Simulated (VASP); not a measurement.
Given:

```cif
data_Cl2
_chemical_formula_sum 'Cl2'
_space_group_name_H-M_alt 'P 1'
_space_group_IT_number 1
_cell_length_a 3.94121
_cell_length_b 3.94121
_cell_length_c 3.94121
_cell_angle_alpha 59.820
_cell_angle_beta 59.820
_cell_angle_gamma 59.820
loop_
_space_group_symop_operation_xyz
  'x, y, z'
loop_
_atom_site_label
_atom_site_type_symbol
_atom_site_fract_x
_atom_site_fract_y
_atom_site_fract_z
_atom_site_occupancy
Cl1 Cl 0.25006 0.25006 0.25006 1
Cl2 Cl 0.74994 0.74994 0.74994 1
```

All values below come from PBEsol GGA, VASP's PBE PAW potentials (set 64) (plane waves; VASP). Run with 480 eV cut-off, 10×10×10 Γ-centred mesh, first-order Methfessel-Paxton smearing of 0.10 eV, potentials Cl.

Each relaxation starts from this cell; other phases were not tried.

Task: The cell is relaxed at 10 GPa. What happens?

Result: The volume per atom goes from 21.56 to 18.55 Å³ (-13.9 %), and the cell becomes a = b = c = 3.749 Å, α = β = γ = 59.83°, space group R-3m.

Failed runs are left out, and for metals the shear rows, which the mesh's noise covers.

The structure was generated: Cl was put into the A7 type (R-3m), a hypothetical metallic phase here: real solid chlorine at these pressures is made of Cl₂ molecules.
